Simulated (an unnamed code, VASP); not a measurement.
# TiCdSe3 in two plane-wave programs

Wanted: the spread between two codes on one cell, functional and k mesh. The cell is generated by rule, not measured, and may not be a known phase. The cell is taken from a series of runs on this material, whose earlier steps may have relaxed, scaled, displaced or heated it; both programs get it as it stands.

Program: the unnamed code. Level of theory: plane waves, with VASP 6.6.1 beside it; PBE. Results are calculated unless marked as measured.

The structure was built from a prototype and need not be the compound's stable phase.

## Step 1: Starting point

The structure is tetragonal, space group P4mm (No. 99). The conventional cell has a = 5.072 Å, b = 5.072 Å, c = 6.026 Å, α = 90.00°, β = 90.00°, γ = 90.00°. Nearest to Cd lie 4 Se at 2.72 Å. Nearest to Ti lie 5 Se at 2.23 to 2.66 Å. Nearest to Se lie 2 Ti at 2.66 Å and 2 Cd at 2.72 Å. Nearest to Se lie 1 Ti at 2.23 Å. Farther neighbours and most contacts between anions are not listed.

## Step 2: unnamed code: zone-centre phonons, PBE

The unnamed code runs on its default PAW (the set named soft_2) files.

Second derivatives magnify differences that forces hide, and they need a tight electronic threshold.

Contents of input.yaml:

```yaml
crystal:
  lattice:
    - [5.0722786531, 0.0, 0.0]
    - [0.0, 5.0722786531, 0.0]
    - [0.0, 0.0, 6.0256088123]
  atoms:
    - { symbol: Cd, position: [0.0, 0.0, 0.2470129744] }
    - { symbol: Ti, position: [0.5, 0.5, 0.5401578644] }
    - { symbol: Se, position: [0.5, 0.0, 0.4089747885] }
    - { symbol: Se, position: [0.5, 0.5, 0.9098871646] }
    - { symbol: Se, position: [0.0, 0.5, 0.4089747885] }
kpoints:
  mp_grid: { grid: [8, 8, 6] }
hamiltonian:
  xc: pbe
scf:
  occupations: { method: methfessel_paxton, width: 0.2 }
output:
  eigenvalues: true
phonons:
  method: dfpt
```

On the command line:

```
dft run input.yaml --threads 8 --pin off --max-ram 14336MiB --backend cpu --events-out ev --progress --plain --runs-dir out
```

Numbers of over 12 decimals in the logs are rounded to 6 here.

Log:

```text
zone centre: on kpoints.mp_grid the ground state, and the responses unless they are solved on pairs of k-points, stand on 100 of the mesh's 384 k-points, reduced under 4 symmetry operations, with k and −k counted as one. Each operation leaves every solved displacement unchanged or reverses it
Engine: dft, aarch64-unknown-linux-gnu
Pseudopotentials: kind: paw
Pseudopotential: Cd, paw, valence charge 20, recommended cutoff 420 eV (normal), Cd.paw
Pseudopotential: Ti, paw, valence charge 12, recommended cutoff 420 eV (normal), Ti.paw
Pseudopotential: Se, paw, valence charge 16, recommended cutoff 420 eV (normal), Se.paw
Functional definition: PBE
  parameter kappa = 0.804
  parameter beta = 0.066725
  exchange = pbe_x(kappa = kappa, mu = beta*pi^2/3)
  correlation = pbe_c(beta = beta)
Crystal: 5 atoms, lattice volume = 155.027 Å³
Basis set: ecut = 420 eV, 3057 PW (Γ), exchange–correlation on 72×72×90 points (8 copies of the dense FFT grid, shifted against one another)
Bands: 48, of which v1, the nominal top of the filled ones, is band 40 counted from 1 (39 counted from 0)
Symmetry: 8 space group operations
k-points: 100 of 384 (irreducible under 4 space group operations, time reversal used)
Non-local potential: Cd, projectors of the file, l = 0: 3, l = 1: 2, l = 2: 2, l = 3: 1
Non-local potential: Ti, projectors of the file, l = 0: 3, l = 1: 2, l = 2: 3, l = 3: 1
Non-local potential: Se, projectors of the file, l = 0: 2, l = 1: 2, l = 2: 3, l = 3: 1
PAW form: soft (Blöchl's): semilocal exchange-correlation on the pseudo side does not see the compensation charge
PAW one-centre angular grid: Cd, 590 points (default); XC on 64 Gauss nodes
PAW one-centre angular grid: Ti, 590 points (default); XC on 64 Gauss nodes
PAW one-centre angular grid: Se, 590 points (default); XC on 64 Gauss nodes
Initial density: superposition of atomic densities (neutral atoms: chi_scale 0, normalization atom), corrected by the library's trained network
Initial wavefunctions: pseudopotential atomic-orbital guess
Functional: x = pbe(κ = 0.804, μ = 0.219515), c = pbe(β = 0.066725)
SCF iter   1: F=—  HF=-27164.024287 eV  |F-HF|=—  |Δ(HF+E_count)|=         —  Δρ=3.33e-3  dr2=1.15e-2  ethr=1.77e-3  ⟨swp⟩=5.9  Hψ=16374  notcnv=0
preconditioner: auto → none  [metal: Δε(μ)=0.049 eV  Ē_g=8.480 eV  σ=0.200 eV  W_gap=0.20  n_scr=36 (ndim 8)  ℏωp=17.4 eV  f_vac=0.212  D(μ)=0.63/eV (n_scr^D=0)  sad-step TF]
SCF iter   2: F=—  HF=-27164.025798 eV  |F-HF|=—  |Δ(HF+E_count)|=   1.51e-3  S|Δr|=    0.00e0  Δρ=1.93e-3  dr2=5.02e-3  ethr=1.44e-5  ⟨swp⟩=2.0  Hψ=6522  notcnv=0
SCF iter   3: F=—  HF=-27164.034114 eV  |F-HF|=—  |Δ(HF+E_count)|=   8.32e-3  S|Δr|=    0.00e0  Δρ=4.91e-3  dr2=8.08e-2  ethr=6.28e-6  ⟨swp⟩=2.0  Hψ=8312  notcnv=0  recentre
SCF iter   4: F=—  HF=-27164.026718 eV  |F-HF|=—  |Δ(HF+E_count)|=   7.40e-3  S|Δr|=    0.00e0  Δρ=1.06e-3  dr2=3.72e-3  ethr=6.28e-6  ⟨swp⟩=2.0  Hψ=8299  notcnv=0
SCF iter   5: F=—  HF=-27164.026497 eV  |F-HF|=—  |Δ(HF+E_count)|=   2.21e-4  S|Δr|=    0.00e0  Δρ=1.53e-4  dr2=4.72e-5  ethr=4.65e-6  ⟨swp⟩=1.1  Hψ=4653  notcnv=0
SCF iter   6: F=—  HF=-27164.026543 eV  |F-HF|=—  |Δ(HF+E_count)|=   4.62e-5  S|Δr|=    0.00e0  Δρ=7.75e-5  dr2=1.72e-5  ethr=5.89e-8  ⟨swp⟩=2.0  Hψ=6387  notcnv=0
SCF iter   7: F=—  HF=-27164.026547 eV  |F-HF|=—  |Δ(HF+E_count)|=   3.52e-6  S|Δr|=    0.00e0  Δρ=2.38e-5  dr2=1.04e-6  ethr=2.15e-8  ⟨swp⟩=2.0  Hψ=6138  notcnv=0
SCF iter   8: F=—  HF=-27164.026564 eV  |F-HF|=—  |Δ(HF+E_count)|=   1.74e-5  S|Δr|=    0.00e0  Δρ=7.67e-6  dr2=1.19e-7  ethr=1.30e-9  ⟨swp⟩=2.0  Hψ=7152  notcnv=0
SCF iter   9: F=—  HF=-27164.026564 eV  |F-HF|=—  |Δ(HF+E_count)|=   2.96e-8  S|Δr|=    0.00e0  Δρ=2.79e-6  dr2=1.70e-8  ethr=1.49e-10  ⟨swp⟩=2.0  Hψ=6030  notcnv=0
SCF iter  10: F=—  HF=-27164.026564 eV  |F-HF|=—  |Δ(HF+E_count)|=   6.80e-9  S|Δr|=    0.00e0  Δρ=8.13e-7  dr2=1.11e-9  ethr=2.12e-11  ⟨swp⟩=2.0  Hψ=5555  notcnv=0
SCF iter  11: F=—  HF=-27164.026564 eV  |F-HF|=—  |Δ(HF+E_count)|=  5.17e-10  S|Δr|=    0.00e0  Δρ=2.70e-7  dr2=9.61e-11  ethr=1.39e-12  ⟨swp⟩=2.0  Hψ=5567  notcnv=0
SCF iter  12: F=-27164.026564 eV  HF=-27164.026564 eV  |F-HF|=1.09e-11  |Δ(HF+E_count)|=  1.89e-10  S|Δr|=    0.00e0  Δρ=7.70e-8  dr2=5.44e-12  ethr=1.00e-12  ⟨swp⟩=9.6  Hψ=24223  notcnv=0
SCF 1 converged in 12 iterations: F = -27164.026564 eV  dr2 = 5.44e-12
  greatest PAW one-centre occupation: 1.000 electrons in one spin orbital (limit 2), on the Cd atom at site 0 (counted from 0), in its partial waves of l = 0
DFPT response loops at Γ: preconditioner auto → none (partly filled bands, converged f_vac=0.214); β = 0.50; Broyden in place of MSR1
SCF converged after 12 iterations
Stability not checked: this state was not tested for a lower state beside it, because cold or Methfessel-Paxton smearing, or corrected tetrahedra, fill the levels in a way that the test cannot read (fill_not_monotonic; see scf.lower_state_search)
Free energy (F): -27164.026564 eV
Harris-Foulkes:  -27164.026564 eV  (|F-HF|=1.09e-11)
Internal energy: -27164.035292 eV  (E = F + TS)
E sigma→0 (E₀):  -27164.028746 eV
Entropy (-TS):   0.008728 eV (1.746 meV/atom)
Fermi energy:    6.100959 eV
Step filling:    the computed levels leave a gap of 0.0532 eV = 0.3 smearing widths at the electron count; against every level under it full and every level over it empty, smearing changes F+E_penalty+E_count by +3.442 meV and its σ→0 estimate by +1.260 meV
--- Per-component energies (eV) ---
  E_band       = -2043.781689
  E_kinetic    = 1130.646157
  E_local      = -14415.164476  (includes V_loc(G=0)·N_el)
  E_nonlocal   = -1746.377695
  E_hartree    = 6838.128873
  E_xc         = -585.244554
  E_vxc        = -635.728412  (∫ρ·V_xc dr)
  E_paw        = -10864.386583  (= ΣΔE_a)
  E_vpaw       = -53.413352  (= ΣTr[D̂ρ^β])
  E_aug_tail   = -0.001644  (compensation charges beyond the density's cutoff)
  E_ewald      = -7521.635370
  E_smearing   = 0.008728  (= −TS)
  E_closure    = -0.000000  (closes the sum)
  Σ components = -27164.026564   (vs F -27164.026564, Δ=0.00e0)
--- Band table (eV; the first three rows and the last of 100) ---
  k-point 0: bands = [... 36 lower, 4.4525, 4.5460, 4.8483, 4.8483, 5.9408, 6.2488, 7.7040, 7.9544, ... 4 higher]
  k-point 1: bands = [... 36 lower, 4.4371, 4.5250, 4.8526, 4.8526, 6.0502, 6.2498, 7.7015, 7.9405, ... 4 higher]
  k-point 2: bands = [... 36 lower, 4.4083, 4.4841, 4.8592, 4.8592, 6.2518, 6.2822, 7.6971, 7.9146, ... 4 higher]
  k-point 99: bands = [... 36 lower, 3.7805, 5.4174, 5.4174, 6.0149, 6.2035, 7.2425, 7.2425, 7.8447, ... 4 higher]
--- Phonons (Γ-DFPT): 9 representative perturbations + reference, on 100 of 384 k-points (Σ response iterations 30) ---
  k mesh reduced under 4 symmetry operations, with k and −k counted as one. Each operation leaves every solved displacement unchanged or reverses it
  ASR residual: 7.659e-5 → 0.000e0 eV/Å²; symmetrization residual: 2.920e-5 eV/Å²
  ASR residual per site (eV/Å²): 5.18e-5 7.66e-5 5.66e-5 2.96e-5 5.66e-5
  Γ frequencies (cm⁻¹): -78.66 -28.94 -28.94 0.00 0.00 0.00 69.83 69.83 81.60 125.16 156.37 156.37 204.38 204.38 404.71
  non-analytic LO–TO correction: not included (Born effective charges unavailable; polar crystals: no LO–TO splitting at Γ)
```

Run time: 96 s. Hardware: 8 threads of Arm Neoverse V2, shared host; peak memory 2.6 GiB.

Reading the cycles: dr2 is the Hartree energy of the density residual (eV), the measure of convergence; HF is the Harris–Foulkes estimate of the energy, which meets the free energy F at convergence.

## Step 3: VASP: zone-centre phonons, PBE

The same cell, functional, mesh and smearing now go to VASP, with its own data sets.

Lines of VASP's logs that name or quote its potential files are left out.

Contents of INCAR:

```
SYSTEM = TiCdSe3
PREC = Accurate
ENCUT = 500
EDIFF = 1E-08
NELM = 120
ISMEAR = 1
SIGMA = 0.2
LREAL = .FALSE.
ALGO = Normal
GGA = PE
NBANDS = 27
LASPH = .TRUE.
LORBIT = 11
LWAVE = .FALSE.
LCHARG = .FALSE.
ISIF = 2
IBRION = 8
GGA_COMPAT = .FALSE.
KPAR = 2
```

Contents of POSCAR:

```
TiCdSe3
1.0
    5.0722786531      0.0000000000      0.0000000000
    0.0000000000      5.0722786531      0.0000000000
    0.0000000000      0.0000000000      6.0256088123
Cd Ti Se
1 1 3
Direct
    0.0000000000      0.0000000000      0.2470129744
    0.5000000000      0.5000000000      0.5401578644
    0.5000000000      0.0000000000      0.4089747885
    0.5000000000      0.5000000000      0.9098871646
    0.0000000000      0.5000000000      0.4089747885
```

Contents of KPOINTS:

```
Automatic mesh
0
Gamma
8 8 6
0 0 0
```

PAW data sets: Cd, Ti_sv and Se (PBE family, release 64).

On the command line:

```
mpirun -np 2 vasp_std
```

Log:

```text
[banner, memory and clock lines left out]
running    2 mpi-ranks, on    1 nodes
 distrk:  each k-point on    1 cores,    2 groups
 distr:  one band on    1 cores,    1 groups

 POSCAR found type information on POSCAR CdTiSe
 POSCAR found :  3 types and       5 ions
 LDA part: xc-table for (Slater+PW92), standard interpolation
 POSCAR, INCAR and KPOINTS ok, starting setup
 FFT: planning ... GRIDC
 FFT: planning ... GRID_SOFT
 FFT: planning ... GRID
 WAVECAR not read
 entering main loop
       N       E                     dE             d eps       ncg     rms          rms(c)
DAV:   1     0.354887090913E+03    0.35489E+03   -0.19255E+04  3288   0.139E+03
DAV:   2     0.142372917340E+02   -0.34065E+03   -0.33218E+03  3592   0.363E+02
DAV:   3    -0.234043903514E+02   -0.37642E+02   -0.37033E+02  4859   0.110E+02
DAV:   4    -0.258769369657E+02   -0.24725E+01   -0.24651E+01  4654   0.223E+01
DAV:   5    -0.260203370410E+02   -0.14340E+00   -0.14339E+00  4589   0.393E+00    0.133E+01
DAV:   6    -0.253523622164E+02    0.66797E+00   -0.43269E+01  4265   0.379E+01    0.210E+01
DAV:   7    -0.226300264823E+02    0.27223E+01   -0.70162E+01  4279   0.408E+01    0.823E+00
DAV:   8    -0.218445663209E+02    0.78546E+00   -0.20220E+00  3525   0.936E+00    0.339E+00
DAV:   9    -0.217513170925E+02    0.93249E-01   -0.11808E+00  4989   0.591E+00    0.171E+00
DAV:  10    -0.217297802791E+02    0.21537E-01   -0.23755E-01  3744   0.288E+00    0.416E-01
DAV:  11    -0.217330447904E+02   -0.32645E-02   -0.30281E-02  3996   0.106E+00    0.474E-01
DAV:  12    -0.217315929749E+02    0.14518E-02   -0.93378E-03  3770   0.570E-01    0.976E-02
DAV:  13    -0.217315833064E+02    0.96685E-05   -0.10258E-03  4452   0.174E-01    0.435E-02
DAV:  14    -0.217316117270E+02   -0.28421E-04   -0.95117E-05  3429   0.543E-02    0.249E-02
DAV:  15    -0.217316109888E+02    0.73814E-06   -0.36661E-05  4408   0.360E-02    0.562E-03
DAV:  16    -0.217316163842E+02   -0.53954E-05   -0.88168E-06  3288   0.150E-02    0.331E-03
DAV:  17    -0.217316166506E+02   -0.26641E-06   -0.36395E-07  4328   0.405E-03    0.203E-03
DAV:  18    -0.217316166948E+02   -0.44166E-07   -0.23274E-07  3519   0.280E-03    0.401E-04
DAV:  19    -0.217316167307E+02   -0.35899E-07   -0.27368E-08  3111   0.924E-04    0.178E-04
DAV:  20    -0.217316167232E+02    0.74588E-08   -0.39973E-09  1827   0.351E-04
   1 F= -.21731617E+02 E0= -.21734502E+02  d E =0.865716E-02
 Linear response reoptimize wavefunctions to high precision
DAV:   1    -0.217316167227E+02    0.45793E-09   -0.99009E-10  1852   0.241E-04
DAV:   2    -0.217316167228E+02   -0.47294E-10   -0.14734E-10  1641   0.750E-05
 Linear response DOF=           9
 Linear response progress:
  Degree of freedom:   1/  9
       N       E                     dE             d eps       ncg     rms          rms(c)
RMM:   1    -0.437839501706E+00   -0.43784E+00   -0.22717E-01 13435   0.212E+00
RMM:   2    -0.437887654183E+00   -0.48152E-04   -0.33486E-03 12529   0.284E-01    0.103E-01
RMM:   3    -0.437426458339E+00    0.46120E-03   -0.45593E-04 13742   0.833E-02    0.543E-02
RMM:   4    -0.437009839030E+00    0.41662E-03   -0.10701E-04 14460   0.427E-02    0.152E-02
RMM:   5    -0.436914349869E+00    0.95489E-04   -0.13377E-05 14872   0.138E-02    0.405E-03
RMM:   6    -0.436939065822E+00   -0.24716E-04   -0.28878E-06 15350   0.592E-03    0.835E-04
RMM:   7    -0.436942017092E+00   -0.29513E-05   -0.44517E-07 16195   0.255E-03    0.661E-04
RMM:   8    -0.436947318111E+00   -0.53010E-05   -0.35376E-08 14396   0.135E-03    0.297E-04
RMM:   9    -0.436946480178E+00    0.83793E-06    0.20673E-08 16288   0.675E-04    0.714E-05
RMM:  10    -0.436945775708E+00    0.70447E-06    0.56006E-08 16346   0.338E-04    0.415E-05
RMM:  11    -0.436945622537E+00    0.15317E-06   -0.10938E-08 16767   0.172E-04    0.157E-05
RMM:  12    -0.436945639290E+00   -0.16753E-07    0.20386E-08 17011   0.936E-05    0.838E-06
RMM:  13    -0.436945627552E+00    0.11738E-07    0.40141E-09 16807   0.531E-05    0.618E-06
RMM:  14    -0.436945649348E+00   -0.21796E-07    0.12513E-08 17063   0.300E-05    0.137E-06
RMM:  15    -0.436945651368E+00   -0.20202E-08   -0.60966E-10 16714   0.167E-05    0.123E-06
 first order change of Fermi-energy  -0.60835E-05
 force on displaced ion       1 direction 1 :  -3.857   0.000   0.000
 Linear response progress:
  Degree of freedom:   2/  9
       N       E                     dE             d eps       ncg     rms          rms(c)
RMM:   1    -0.438413144473E+00   -0.43841E+00   -0.23942E-01  6304   0.204E+00
RMM:   2    -0.439117639895E+00   -0.70450E-03   -0.29239E-03  5812   0.271E-01    0.129E-01
RMM:   3    -0.438475796947E+00    0.64184E-03   -0.30466E-04  5888   0.830E-02    0.810E-02
RMM:   4    -0.438079625750E+00    0.39617E-03   -0.12653E-04  6005   0.753E-02    0.680E-02
RMM:   5    -0.437734510851E+00    0.34511E-03   -0.53624E-05  5750   0.513E-02    0.965E-03
[...]
RMM:  18    -0.547524718874E+00    0.84757E-08   -0.16293E-08  7302   0.733E-05    0.411E-06
 first order change of Fermi-energy   0.65191E+00
 force on displaced ion       2 direction 3 :   0.000  -0.000 -20.115
 Linear response progress:
  Degree of freedom:   5/  9
       N       E                     dE             d eps       ncg     rms          rms(c)
[...]
RMM:  13    -0.915438230316E-01    0.17522E-06   -0.16013E-06 17245   0.200E-04    0.125E-05
RMM:  14    -0.915438831486E-01   -0.60117E-07   -0.61519E-07 18366   0.114E-04    0.176E-05
RMM:  15    -0.915439177834E-01   -0.34635E-07   -0.32838E-07 17769   0.645E-05    0.367E-06
RMM:  16    -0.915439377153E-01   -0.19932E-07   -0.28803E-07 18255   0.372E-05    0.472E-06
RMM:  17    -0.915439485666E-01   -0.10851E-07   -0.80941E-08 17526   0.216E-05    0.690E-07
RMM:  18    -0.915439524979E-01   -0.39313E-08   -0.16141E-07 17025   0.126E-05    0.124E-06
RMM:  19    -0.915439525723E-01   -0.74431E-10   -0.39040E-08 14709   0.726E-06    0.578E-07
 first order change of Fermi-energy   0.13820E-04
 force on displaced ion       3 direction 2 :   0.000  -5.888  -0.013
 Linear response progress:
  Degree of freedom:   7/  9
       N       E                     dE             d eps       ncg     rms          rms(c)
RMM:   1    -0.944379919903E-01   -0.94438E-01    0.36268E-02 12763   0.102E+00
RMM:   2    -0.916272603903E-01    0.28107E-02   -0.47622E-03 10338   0.265E-01    0.896E-02
RMM:   3    -0.919298724301E-01   -0.30261E-03   -0.73676E-04 10442   0.102E-01    0.741E-02
RMM:   4    -0.919784829712E-01   -0.48611E-04   -0.19973E-04 10884   0.768E-02    0.495E-02
RMM:   5    -0.921725303750E-01   -0.19405E-03   -0.84639E-05 10876   0.395E-02    0.128E-02
RMM:   6    -0.922225327802E-01   -0.50002E-04   -0.22715E-05 12243   0.181E-02    0.525E-03
RMM:   7    -0.922281730073E-01   -0.56402E-05   -0.37157E-06 12251   0.740E-03    0.158E-03
RMM:   8    -0.922269261311E-01    0.12469E-05   -0.20546E-08 12740   0.313E-03    0.616E-04
RMM:   9    -0.922270224700E-01   -0.96339E-07    0.53657E-06 12975   0.148E-03    0.242E-04
RMM:  10    -0.922275317553E-01   -0.50929E-06    0.18999E-06 12834   0.774E-04    0.831E-05
RMM:  11    -0.922275870401E-01   -0.55285E-07    0.22097E-06 12901   0.392E-04    0.452E-05
RMM:  12    -0.922275799932E-01    0.70468E-08    0.49580E-07 13105   0.213E-04    0.211E-05
RMM:  13    -0.922275425391E-01    0.37454E-07    0.60305E-07 12869   0.121E-04    0.102E-05
RMM:  14    -0.922275546824E-01   -0.12143E-07    0.10976E-07 13019   0.659E-05    0.469E-06
RMM:  15    -0.922275607385E-01   -0.60561E-08    0.26803E-07 12657   0.373E-05    0.405E-06
RMM:  16    -0.922275669035E-01   -0.61650E-08    0.70466E-08 12690   0.210E-05    0.220E-06
 first order change of Fermi-energy  -0.26231E+00
 force on displaced ion       3 direction 3 :   0.000   0.000  -0.499
 Linear response progress:
  Degree of freedom:   8/  9
       N       E                     dE             d eps       ncg     rms          rms(c)
RMM:   1    -0.918796508698E-01   -0.91880E-01    0.14392E-02 16090   0.877E-01
RMM:   2    -0.881133499610E-01    0.37663E-02   -0.51934E-03 12414   0.234E-01    0.555E-02
RMM:   3    -0.884147103503E-01   -0.30136E-03   -0.69709E-04 14473   0.640E-02    0.308E-02
RMM:   4    -0.886773588997E-01   -0.26265E-03   -0.16006E-04 14638   0.391E-02    0.789E-03
RMM:   5    -0.886658741962E-01    0.11485E-04   -0.41934E-05 15440   0.145E-02    0.567E-03
RMM:   6    -0.886752646321E-01   -0.93904E-05   -0.60227E-06 15860   0.608E-03    0.270E-03
RMM:   7    -0.886764426356E-01   -0.11780E-05    0.30090E-07 15304   0.319E-03    0.164E-03
RMM:   8    -0.886775480504E-01   -0.11054E-05    0.60832E-06 16366   0.179E-03    0.777E-04
RMM:   9    -0.886806008863E-01   -0.30528E-05    0.12179E-05 15204   0.109E-03    0.148E-04
RMM:  10    -0.886804734148E-01    0.12747E-06    0.54426E-06 16255   0.528E-04    0.600E-05
RMM:  11    -0.886804481160E-01    0.25299E-07    0.40673E-06 17020   0.255E-04    0.238E-05
RMM:  12    -0.886804306828E-01    0.17433E-07    0.11769E-06 16979   0.143E-04    0.125E-05
RMM:  13    -0.886804901153E-01   -0.59433E-07    0.10130E-06 17282   0.778E-05    0.393E-06
RMM:  14    -0.886804888338E-01    0.12815E-08    0.40665E-07 17390   0.418E-05    0.522E-06
RMM:  15    -0.886804945792E-01   -0.57455E-08    0.35099E-07 16989   0.237E-05    0.239E-06
RMM:  16    -0.886804942795E-01    0.29974E-09    0.14697E-07 16087   0.134E-05    0.236E-06
RMM:  17    -0.886804917571E-01    0.25224E-08    0.11586E-07 14827   0.817E-06    0.282E-07
RMM:  18    -0.886804931756E-01   -0.14186E-08    0.58434E-08 12698   0.493E-06    0.580E-07
 first order change of Fermi-energy   0.71000E-04
 force on displaced ion       4 direction 1 :  -0.607   0.000  -0.001
 Linear response progress:
  Degree of freedom:   9/  9
       N       E                     dE             d eps       ncg     rms          rms(c)
RMM:   1    -0.104944998548E+00   -0.10494E+00   -0.22289E-02  6494   0.175E+00
RMM:   2    -0.950006095761E-01    0.99444E-02   -0.10965E-02  5832   0.404E-01    0.283E-01
RMM:   3    -0.984777689547E-01   -0.34772E-02   -0.89720E-03  6454   0.539E-01    0.529E-01
RMM:   4    -0.944665300604E-01    0.40112E-02   -0.39791E-03  6112   0.394E-01    0.982E-02
RMM:   5    -0.949020757747E-01   -0.43555E-03   -0.92947E-04  6680   0.123E-01    0.377E-02
RMM:   6    -0.949761715184E-01   -0.74096E-04   -0.21991E-04  7312   0.498E-02    0.245E-02
RMM:   7    -0.950198889163E-01   -0.43717E-04   -0.35536E-05  7007   0.253E-02    0.893E-03
RMM:   8    -0.950229222582E-01   -0.30333E-05   -0.17536E-05  7103   0.115E-02    0.294E-03
RMM:   9    -0.950295708653E-01   -0.66486E-05   -0.20950E-05  7358   0.581E-03    0.101E-03
RMM:  10    -0.950316924638E-01   -0.21216E-05   -0.14476E-05  7414   0.273E-03    0.514E-04
RMM:  11    -0.950328697763E-01   -0.11773E-05   -0.71660E-06  7373   0.130E-03    0.219E-04
RMM:  12    -0.950329486349E-01   -0.78859E-07   -0.53265E-06  7516   0.709E-04    0.168E-04
RMM:  13    -0.950332165961E-01   -0.26796E-06   -0.27321E-06  7730   0.362E-04    0.679E-05
RMM:  14    -0.950333383536E-01   -0.12176E-06   -0.16362E-06  7320   0.231E-04    0.539E-05
RMM:  15    -0.950331830941E-01    0.15526E-06   -0.79604E-07  6932   0.160E-04    0.773E-05
RMM:  16    -0.950332550308E-01   -0.71937E-07   -0.58211E-07  7559   0.917E-05    0.404E-05
RMM:  17    -0.950332795758E-01   -0.24545E-07   -0.34883E-07  7461   0.544E-05    0.312E-05
RMM:  18    -0.950333068806E-01   -0.27305E-07   -0.24236E-07  7214   0.299E-05    0.155E-05
RMM:  19    -0.950333366359E-01   -0.29755E-07   -0.13341E-07  7096   0.209E-05    0.141E-06
RMM:  20    -0.950333351767E-01    0.14592E-08   -0.61080E-08  6848   0.109E-05    0.478E-06
 first order change of Fermi-energy  -0.54851E+00
 force on displaced ion       4 direction 3 :   0.000   0.000 -17.090
 Linear response finished
```

Hardware: 2 MPI ranks of Intel Xeon Platinum 8488C (Sapphire Rapids), shared host.

(Part 1 of 2 ends here.)

[Lines on the potential files, build, host, timing and source positions are cut from VASP's logs without a mark.]

[Logs are printed without paths, hosts, clocks, repeated set-up lines and the standing remarks that a program may print on its own settings, such as how far it seeks lower states.]

[Hosts, paths, dates, database ids (printed as entryN), source tags and the programs' standing remarks are cut or masked in the printed files.]

[VASP runs that did not converge can be left out without a line of their own.]
